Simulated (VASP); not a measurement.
Method: LDA (Ceperley-Alder, Perdew-Zunger), VASP's LDA PAW potentials (set 64) (plane waves; VASP 6.6.1).

A VASP calculation is set up with these files.

POSCAR:
```
Ga2O3
1
    2.4987000000     1.4426250000     4.4835500000
   -2.4987000000     1.4426250000     4.4835500000
    0.0000000000    -2.8852500000     4.4835500000
Ga O
4 6
Direct
  0.8533040000   0.8578360000   0.8240950000
  0.1624430000   0.1498470000   0.1255940000
  0.6584730000   0.6432900000   0.6508530000
  0.3380270000   0.3538680000   0.3630300000
  0.7641460000   0.4254900000   0.0717750000
  0.2537470000   0.5295350000   0.9604700000
  0.0354870000   0.7807840000   0.4591150000
  0.9398230000   0.2705490000   0.5417440000
  0.4634820000   0.0357480000   0.7393800000
  0.5310690000   0.9530550000   0.2639430000
```

File KPOINTS:
```
kpoints
0
gamma
4 4 4
0 0 0
```

### INCAR
```
SYSTEM  =  Ga2O3
PREC  =  Accurate; ENCUT  =  400; LREAL  =  .FALSE.
LASPH  =  .TRUE.
EDIFF  =  1E-6; NELM  =  100; ALGO  =  Normal
LMAXMIX  =  4
ISMEAR  =  -1; SIGMA  =  0.01
ISIF  =  2
LWAVE  =  .FALSE.; LCHARG  =  .FALSE.
```

POTCAR, in this order: Ga_d O (LDA.64 set). Program: vasp_std.

The resulting files:

**OSZICAR**
```
       N       E                     dE             d eps       ncg     rms          rms(c)
DAV:   1     0.107260280816E+04    0.10726E+04   -0.34900E+04  4372   0.272E+03
DAV:   2     0.144198343724E+03   -0.92840E+03   -0.88984E+03  4008   0.719E+02
DAV:   3    -0.601367492678E+02   -0.20434E+03   -0.19883E+03  4308   0.236E+02
DAV:   4    -0.752669592794E+02   -0.15130E+02   -0.15007E+02  4848   0.714E+01
DAV:   5    -0.757340105349E+02   -0.46705E+00   -0.46604E+00  4640   0.126E+01    0.164E+01
DAV:   6    -0.673820218753E+02    0.83520E+01   -0.31278E+01  6948   0.650E+01    0.470E+00
DAV:   7    -0.673888395547E+02   -0.68177E-02   -0.28147E+00  4076   0.105E+01    0.313E+00
DAV:   8    -0.672735831973E+02    0.11526E+00   -0.48526E-01  5424   0.108E+01    0.931E-01
DAV:   9    -0.672538373712E+02    0.19746E-01   -0.11057E-01  5584   0.612E+00    0.184E-01
DAV:  10    -0.672547759739E+02   -0.93860E-03   -0.16092E-02  5376   0.129E+00    0.980E-02
DAV:  11    -0.672549466731E+02   -0.17070E-03   -0.32099E-03  4584   0.746E-01    0.352E-02
DAV:  12    -0.672549659449E+02   -0.19272E-04   -0.48292E-04  4692   0.489E-01    0.103E-02
DAV:  13    -0.672549823701E+02   -0.16425E-04   -0.19946E-04  4740   0.146E-01    0.808E-03
DAV:  14    -0.672549820679E+02    0.30222E-06   -0.28524E-05  4240   0.135E-01    0.406E-03
DAV:  15    -0.672549829960E+02   -0.92816E-06   -0.13090E-05  4496   0.283E-02    0.172E-03
DAV:  16    -0.672549830243E+02   -0.28303E-07   -0.97408E-07  2292   0.181E-02
   1 F= -.67254983E+02 E0= -.67254983E+02  d E =-.114886E-13
```

**OUTCAR**
```
------------------------ aborting loop because EDIFF is reached ----------------------------------------
  FORCE on cell =-STRESS in cart. coord.  units (eV):
  Direction    XX          YY          ZZ          XY          YZ          ZX
  --------------------------------------------------------------------------------------
  Total       -3.7230484     -4.5786069     -1.4462641      1.4819316     -1.1018837     -0.6629951
  in kB      -61.5132145    -75.6489846    -23.8955678     24.4848761    -18.2056210    -10.9541846
  external PRESSURE =     -53.6859223 kB  Pullay stress =       0.0000000 kB
  volume of cell :       96.97
      direct lattice vectors                 reciprocal lattice vectors
     2.498700000  1.442625000  4.483550000     0.200104054  0.115530139  0.074345849
    -2.498700000  1.442625000  4.483550000    -0.200104054  0.115530139  0.074345849
     0.000000000 -2.885250000  4.483550000     0.000000000 -0.231060278  0.074345849
 POSITION                                       TOTAL-FORCE (eV/Angst)
 -----------------------------------------------------------------------------------
     -0.01132      0.09081     11.36685        -0.160169     -2.013292      3.664461
      0.03147      0.08815      1.96327         0.234011     -0.522525      0.128671
      0.03794      0.00008      8.75465        -0.638264     -0.471897     -2.016164
     -0.03958     -0.04929      4.72981         0.582965      0.838734      0.209209
      0.84620      1.50911      5.65560        -1.617512      0.556052     -0.991947
     -0.68911     -1.64121      7.81820        -1.011329      1.547858      0.735431
     -1.86227     -0.14709      5.71826         2.637430      1.360943     -2.315111
      1.67231      0.18305      7.85570         0.283122     -1.070721      0.462019
      1.06878     -1.41309      5.55337        -1.554433     -0.893507      0.365340
     -1.05442      1.37949      7.83755         1.244178      0.668354     -0.241910
 -----------------------------------------------------------------------------------
    total drift:                               -0.000043      0.000253      0.000415
  FREE ENERGIE OF THE ION-ELECTRON SYSTEM (eV)
  ---------------------------------------------------
  free  energy   TOTEN  =       -67.2549830243 eV

  energy  without entropy=      -67.2549830243  energy(sigma->0) =      -67.25498302
```
(Selected blocks of OUTCAR.)

**OUTCAR**
```
 val. band max:        4.3779903821   @ k =   0.2500   0.0000   0.0000

 cond. band min:       6.8807508142   @ k =   0.0000   0.0000   0.0000


 Fermi energy:         4.6594714506

 k-point     1 :       0.0000    0.0000    0.0000
  band No.  band energies     occupation
      1     -14.8776      2.00000
      2     -13.1326      2.00000
      3     -12.9472      2.00000
      4     -12.3772      2.00000
      5     -12.3427      2.00000
      6     -11.9748      2.00000
      7      -8.5938      2.00000
      8      -8.5507      2.00000
      9      -8.4995      2.00000
     10      -8.4708      2.00000
     11      -8.4497      2.00000
     12      -8.3819      2.00000
     13      -8.3430      2.00000
     14      -8.3206      2.00000
     15      -8.2890      2.00000
     16      -8.2775      2.00000
     17      -8.2023      2.00000
     18      -8.1888      2.00000
     19      -8.1371      2.00000
     20      -8.0880      2.00000
     21      -8.0342      2.00000
     22      -8.0017      2.00000
     23      -7.8740      2.00000
     24      -7.8301      2.00000
     25      -7.1257      2.00000
     26      -7.1069      2.00000
     27      -3.2492      2.00000
     28      -2.7262      2.00000
     29      -1.3085      2.00000
     30      -1.0222      2.00000
     31      -0.4784      2.00000
     32       0.1862      2.00000
     33       0.3937      2.00000
     34       0.7445      2.00000
     35       1.4096      2.00000
     36       3.0144      2.00000
     37       3.1820      2.00000
     38       3.3651      2.00000
     39       3.5015      2.00000
     40       3.6984      2.00000
     41       3.8860      2.00000
     42       3.9875      2.00000
     43       4.2101      2.00000
     44       4.2232      2.00000
     45       6.8808      0.00000
     46      10.3326      0.00000
     47      10.7363      0.00000
     48      12.5556      0.00000
     49      13.8811      0.00000
     50      14.1849      0.00000
     51      14.2792      0.00000
...
```

At this cut-off the stress carries a Pulay error, which pulls relaxed volumes low.

The cell comes from a computed database's entry for corundum-type Ga2O3 (space group 167), but the atoms were displaced from their sites on purpose, which breaks all symmetry. The large forces, the uneven stress and the gap belong to this distorted structure, not to the equilibrium crystal. The cell was not relaxed at this level.
